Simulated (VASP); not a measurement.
Input:

```
CELL_PARAMETERS angstrom
      6.37627     0.00000     0.00000
      0.00000     6.37627     0.00000
      0.00000     0.00000     6.37627
ATOMIC_POSITIONS crystal
  Zn 0.00000 0.00000 0.00000
  Te 0.23932 0.23932 0.23932
  Te 0.76068 0.76068 0.23932
  Te 0.76068 0.23932 0.76068
  Te 0.23932 0.76068 0.76068
  Cd 0.50000 0.50000 0.00000
  Cd 0.50000 0.00000 0.50000
  Cd 0.00000 0.50000 0.50000
```

Method: PBEsol GGA, VASP's PBE PAW potentials (set 64) (plane waves; VASP 6.6.1). Run with 400 eV cut-off, 4×4×4 Γ-centred mesh, tetrahedra with Blöchl corrections, potentials Zn Te Cd.

Unless said otherwise, spin-orbit coupling is left out, though it shifts the bands of the heavy elements here.

Question: Tabulate the total density of states (states/eV per cell) against energy (eV; zero at the valence-band maximum or, without a gap, the Fermi level).

Answer: 
```
E (eV) | DOS (states/eV)
    -9.95 |  0.00
    -9.74 |  0.00
    -9.64 |  0.00
    -9.43 |  0.00
    -9.23 |  0.00
    -9.02 |  0.00
    -8.92 |  0.00
    -8.72 |  0.00
    -8.51 |  0.00
    -8.30 |  0.00
    -8.20 | ############################## 82.6
    -8.00 | ############################ 77.3
    -7.79 | ######## 22.9
    -7.59 |  0.00
    -7.48 |  0.00
    -7.28 |  0.00
    -7.07 |  0.00
    -6.87 |  0.00
    -6.77 |  0.12
    -6.56 | ### 7.03
    -6.36 |  0.00
    -6.15 |  0.00
    -6.05 |  0.00
    -5.84 |  0.00
    -5.64 |  0.00
    -5.43 |  0.00
    -5.33 |  0.00
    -5.12 |  0.00
    -4.92 |  0.00
    -4.71 | # 1.47
    -4.61 | ### 8.40
    -4.41 | # 2.05
    -4.20 | #### 10.2
    -4.00 | ## 4.27
    -3.89 | # 3.82
    -3.69 | # 3.06
    -3.48 | # 2.57
    -3.28 | # 1.97
    -3.18 | # 1.79
    -2.97 | # 1.60
    -2.77 |  1.31
    -2.56 | # 3.22
    -2.46 | ## 5.80
    -2.25 | #### 11.0
    -2.05 | ## 6.20
    -1.84 | ## 6.33
    -1.74 | ### 9.24
    -1.53 | #### 10.1
    -1.33 | ### 8.31
    -1.12 | ## 4.34
    -1.02 | ## 4.38
    -0.82 | ### 8.49
    -0.61 | ## 6.16
    -0.41 | # 2.55
    -0.30 | # 2.49
    -0.10 |  0.18
     0.11 |  0.00
     0.31 |  0.00
     0.41 |  0.00
     0.62 |  0.00
     0.82 |  0.00
     1.03 |  0.01
     1.13 |  0.02
     1.34 |  0.05
     1.54 |  0.09
     1.75 |  0.18
     1.85 |  0.28
     2.06 |  1.13
     2.26 | # 2.86
     2.47 | # 4.05
     2.57 | ## 5.35
     2.77 | ### 7.27
     2.98 | ### 7.37
     3.18 | ### 8.80
     3.29 | ### 7.84
     3.49 | # 3.82
     3.70 | # 2.38
     3.90 | # 3.34
     4.00 | # 3.70
     4.21 | # 3.84
```
The rows are point samples of the curve, so narrow peaks can fall between them: the Zn 3d peak between -6.77 and -6.56 eV holds ten electrons and is far taller than the rows there show.

Within 2 eV below the valence-band maximum the largest weight inside VASP's projection spheres is Te p.

The structure was generated: Cd3ZnTe4 was put into an ordered model structure (P-43m), which need not be its known phase. It was relaxed first.
